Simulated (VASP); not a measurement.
Calculation: vdW-DF2, VASP's PBE PAW potentials (set 64) (plane waves; VASP 6.6.1).

VASP input:

POSCAR:
```
SnO
1.0
  3.7906337445   0.0000000000   0.0000000000
  0.0000000000   3.7906337445   0.0000000000
  0.0000000000   0.0000000000   4.6922624935
Sn O
2 2
direct
  0.5000000000   1.0000000000   0.7516128518
  0.0000000000   0.5000000000   0.2483871482
  0.5000000000   0.5000000000   0.0000000000
  0.0000000000   0.0000000000   0.0000000000
```

File KPOINTS:
```
Automatic mesh
0
Gamma
7 7 6
0 0 0
```

### INCAR
```
# general
SYSTEM  =SnO
PREC    =Accurate
ENCUT   =520   # plane-wave cut-off (eV)
LREAL   =F   # projection in real space or not
LASPH   =T   # aspherical one-centre terms

# electronic loop
EDIFF   =1E-6
NELM    =100   # most electronic steps
ALGO    =Normal
LMAXMIX =4   # l cut-off of mixed one-centre charges

# smearing
ISMEAR  =1   # Methfessel-Paxton
SIGMA   =0.1   # width (eV)

# functional
GGA     =ML
LUSE_VDW=T
AGGAC   =0.0
ZAB_VDW =-1.8867

# ions
IBRION  =2   # conjugate gradients
NSW     =60   # most ionic steps
ISIF    =3
EDIFFG  =-0.02

# output
LWAVE   =F
LCHARG  =F
```

POTCAR, in this order: Sn_d O (PBE.64 set). Program: vasp_std.

Energy and stress use the plane-wave basis of the starting cell.

Problem. Estimate the energy per atom (σ→0), volume per atom.

Solution. 
```yaml
energy per atom (σ→0): -3.212 eV/atom
volume_per_atom: 20.47 Å³/atom
```

**OSZICAR**
```
...
DAV:   1    -0.128528749964E+02   -0.44131E-02   -0.28199E-01  2872   0.462E+00    0.402E-01
DAV:   2    -0.128494377062E+02    0.34373E-02   -0.16027E-02  2376   0.113E+00    0.168E-01
DAV:   3    -0.128488301450E+02    0.60756E-03   -0.15719E-03  2528   0.614E-01    0.853E-02
DAV:   4    -0.128486404133E+02    0.18973E-03   -0.48718E-04  2648   0.323E-01    0.220E-02
DAV:   5    -0.128486260038E+02    0.14410E-04   -0.14261E-04  2648   0.131E-01    0.115E-02
DAV:   6    -0.128486223871E+02    0.36167E-05   -0.18218E-05  2560   0.345E-02    0.348E-03
DAV:   7    -0.128486222489E+02    0.13815E-06   -0.11947E-06  1184   0.952E-03
  12 F= -.12848622E+02 E0= -.12848690E+02  d E =-.374855E-03
```

The compound is SnO in the litharge structure. This run relaxes it. Symmetry was kept, so distortions that lower it aren't found. The start is a compressed cell for this functional (67.4 Å³, at 12.7 GPa). The cell grows to 81.9 Å³, where the fixed basis acts as a lower cutoff than the one set.
